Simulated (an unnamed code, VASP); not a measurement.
# Al61GaO93 (amorphous Al2O3): VASP beside the unnamed code, part 2 of 2

Wanted: the spread between two codes on one cell, functional and k mesh. Of the first pair: The structure shown is the start of the unnamed-code relaxation below; VASP solves that cell, so the two are compared at the walk's first step.

VASP 6.6.1 and the unnamed code.

So far. Step 3 (VASP: single point, RPBE, start cell, pair 1): The run ends at a pressure of 5.59 GPa, with forces up to 1.8 eV/Å.

## (6) VASP: single point, RPBE, relaxed atoms in a fixed cell, pair 2

Level of this step: RPBE, zero-moment start; plane waves and PAW (Al, Ga_d, O) (VASP).

The same cell, functional, mesh and smearing now go to VASP, with its own data sets.

The input, INCAR:

```
SYSTEM = Al61GaO93
PREC = Accurate
ENCUT = 520
EDIFF = 1E-06
NELM = 200
ISMEAR = -1
SIGMA = 0.025
LREAL = Auto
ALGO = Normal
GGA = RP
NBANDS = 485
ISPIN = 2
MAGMOM = 0 -0 0 0 -0 0 0 -0 0 -0 -0 -0 0 -0 -0 -0 -0 0 0 -0 -0 -0 0 0 -0 0 -0 0 0 0 0 -0 -0 -0 0 0 0 0 0 -0 -0 -0 0 -0 -0 -0 0 0 -0 0 0 0 0 0 0 0 0 0 0 -0 0 0 -0 -0 -0 -0 -0 0 0 0 -0 0 0 0 0 0 0 0 0 0 0 0 0 -0 -0 -0 -0 -0 0 -0 0 -0 0 -0 0 -0 0 -0 0 0 0 0 0 -0 0 -0 -0 0 -0 0 -0 -0 -0 0 -0 -0 -0 -0 0 -0 -0 -0 -0 0 0 0 -0 0 0 0 -0 0 0 -0 -0 -0 -0 -0 -0 0 0 -0 -0 0 0 0 -0 -0 0 0 -0 0 0 -0 0
LORBIT = 11
LWAVE = .FALSE.
LCHARG = .FALSE.
ISIF = 2
LASPH = .TRUE.
GGA_COMPAT = .FALSE.
```

The input, POSCAR:

```
Al61GaO93
1.0
   11.8191000000      0.0000000000      0.0000000000
    0.0000000000     11.8191000000      0.0000000000
    0.0000000000      0.0000000000     11.8191000000
Al Ga O
61 1 93
Direct
    0.6826800000      0.3122000000      0.4719600000
    0.2112500000      0.2601300000      0.5131000000
[... 2 atom lines left out ...]
    0.4403800000      0.6214600000      0.1922900000
[... 21 atom lines left out ...]
    0.5784000000      0.8247900000      0.0647600000
[... 3 atom lines left out ...]
    0.2160100000      0.8690900000      0.3630700000
[... 1 atom line left out ...]
    0.3068900000      0.0152100000      0.9295300000
[... 9 atom lines left out ...]
    0.4360600000      0.8034700000      0.8404300000
[... 1 atom line left out ...]
    0.5444600000      0.0748600000      0.0342000000
[... 1 atom line left out ...]
    0.0806300000      0.9409300000      0.0954500000
[... 3 atom lines left out ...]
    0.4760700000      0.2068500000      0.2317200000
    0.1759100000      0.6295600000      0.1248700000
[... 1 atom line left out ...]
    0.1012200000      0.0782000000      0.3704000000
    0.2946000000      0.6182000000      0.3909000000
[... 1 atom line left out ...]
    0.2152200000      0.1282200000      0.1581000000
    0.4579300000      0.8267700000      0.3661700000
    0.1899400000      0.7883300000      0.9447000000
    0.6243700000      0.0171000000      0.3648800000
[... 1 atom line left out ...]
    0.3454000000      0.8758000000      0.1287500000
[... 9 atom lines left out ...]
    0.4561600000      0.6789800000      0.3521100000
    0.2681800000      0.7593800000      0.4484300000
[... 4 atom lines left out ...]
    0.6435600000      0.6725500000      0.0322200000
[... 7 atom lines left out ...]
    0.2844200000      0.6246800000      0.2355800000
[... 5 atom lines left out ...]
    0.3343600000      0.1915800000      0.2008200000
[... 3 atom lines left out ...]
    0.5636000000      0.8462500000      0.9073700000
    0.4668600000      0.6569700000      0.8290400000
[... 3 atom lines left out ...]
    0.3258300000      0.8634100000      0.9251900000
[... 5 atom lines left out ...]
    0.2072900000      0.0002400000      0.4397500000
[... 2 atom lines left out ...]
    0.2302300000      0.6455500000      0.9807800000
    0.6016000000      0.8690800000      0.3280000000
[... 1 atom line left out ...]
    0.0772100000      0.8880300000      0.9503900000
[... 5 atom lines left out ...]
    0.7063200000      0.8959000000      0.0879100000
    0.4325300000      0.5357500000      0.0622500000
    0.4484600000      0.8480000000      0.5118500000
[... 6 atom lines left out ...]
    0.4856400000      0.9536300000      0.0938100000
    0.4546000000      0.7547800000      0.1252900000
[... 1 atom line left out ...]
    0.1892600000      0.8080700000      0.1130300000
[... 1 atom line left out ...]
    0.2453400000      0.0142600000      0.0650600000
    0.5060000000      0.1109800000      0.3475600000
[... 4 atom lines left out ...]
    0.4249700000      0.1047800000      0.9360400000
    0.1552200000      0.7443900000      0.8005400000
    0.0774300000      0.8077700000      0.3372100000
[... 1 atom line left out ...]
    0.1995000000      0.0593600000      0.8400500000
    0.1240400000      0.0255100000      0.2314700000
[... 5 atom lines left out ...]
    0.0155100000      0.0720400000      0.0199200000
    0.3450000000      0.8935100000      0.2871300000
[... 1 atom line left out ...]
    0.5757000000      0.1808900000      0.1271200000
[... 1 atom line left out ...]
    0.9453000000      0.8901800000      0.1612900000
```

The input, KPOINTS:

```
Automatic mesh
0
Gamma
1 1 1
0 0 0
```

Potentials, in the order of the species: Al, Ga_d and O (PBE family, release 64).

Launch:

```bash
$ export OMP_NUM_THREADS=3
$ mpirun -np 1 vasp_gam
```

Log:

```text
[banner, memory and clock lines left out]
running    1 mpi-ranks, on    1 nodes
[...]
Offloading initialized ...    1 GPUs detected
[...]
[... a notice as in an earlier step ...]

 LDA part: xc-table for (Slater+PW92), standard interpolation
 POSCAR, INCAR and KPOINTS ok, starting setup
[...]
entering main loop
       N       E                     dE             d eps       ncg     rms          rms(c)
DAV:   1     0.788207816406E+04    0.78821E+04   -0.41955E+05  1940   0.159E+03
DAV:   2    -0.417986375074E+03   -0.83001E+04   -0.79086E+04  2500   0.405E+02
DAV:   3    -0.121008334307E+04   -0.79210E+03   -0.78342E+03  2286   0.141E+02
DAV:   4    -0.123732933504E+04   -0.27246E+02   -0.27106E+02  2440   0.284E+01
[...]
DAV:  17    -0.108188427296E+04   -0.24806E-05   -0.40609E-05  2440   0.186E-02    0.148E-02
DAV:  18    -0.108188427259E+04    0.36916E-06   -0.47384E-05  2272   0.143E-02    0.724E-03
DAV:  19    -0.108188427342E+04   -0.82536E-06   -0.74151E-06  2248   0.504E-03
   1 F= -.10818843E+04 E0= -.10818843E+04  d E =-.209610E-10  mag=    -0.0000
```

OUTCAR, selected parts (step 6):

```text
 magnetization (x)
# of ion       s       p       d       tot
------------------------------------------
    1        0.000   0.000   0.000   0.000
    2        0.000  -0.000   0.000  -0.000
    3       -0.000  -0.000   0.000  -0.000
    4       -0.000  -0.000   0.000  -0.000
    5       -0.000  -0.000   0.000  -0.000
    6       -0.000  -0.000   0.000  -0.000
[...]
153        0.000  -0.000   0.000  -0.000
  154        0.000   0.000   0.000   0.000
  155       -0.000   0.000   0.000   0.000
--------------------------------------------------
tot         -0.000  -0.000  -0.000  -0.000
```

The run ends at a pressure of 5.50 GPa, with forces up to 0.055 eV/Å.

## (7) Side by side

The two programs side by side:

```tsv
quantity	unnamed code	VASP	difference
gap on the k mesh (eV)	3.597	3.588	+0.009
```

The largest component of a force difference here is 47 meV/Å. A gap on the mesh is an upper bound, since the band edges may lie between its points.

## (8) Results

```
r.m.s. force difference (single point, RPBE, start cell, pair 1)                            : 12 meV/Å
difference in gap on the k mesh (single point, RPBE, relaxed atoms in a fixed cell, pair 2) : 0.0086 eV
r.m.s. force difference (single point, RPBE, relaxed atoms in a fixed cell, pair 2)         : 12 meV/Å
```

The r.m.s. force difference is 12 meV/Å (single point, RPBE, start cell, pair 1), at about the 12 meV/Å picked in this series as the mark of a large difference. How closely two codes agree says nothing of how well the functional describes the real material.

[Lines on the potential files, build, host, timing and source positions are cut from VASP's logs without a mark.]

[Logs are printed without paths, hosts, clocks, repeated set-up lines and the standing remarks that a program may print on its own settings, such as how far it seeks lower states.]

[Hosts, paths, dates, database ids (printed as entryN), source tags and the programs' standing remarks are cut or masked in the printed files.]

[VASP runs that did not converge can be left out without a line of their own.]
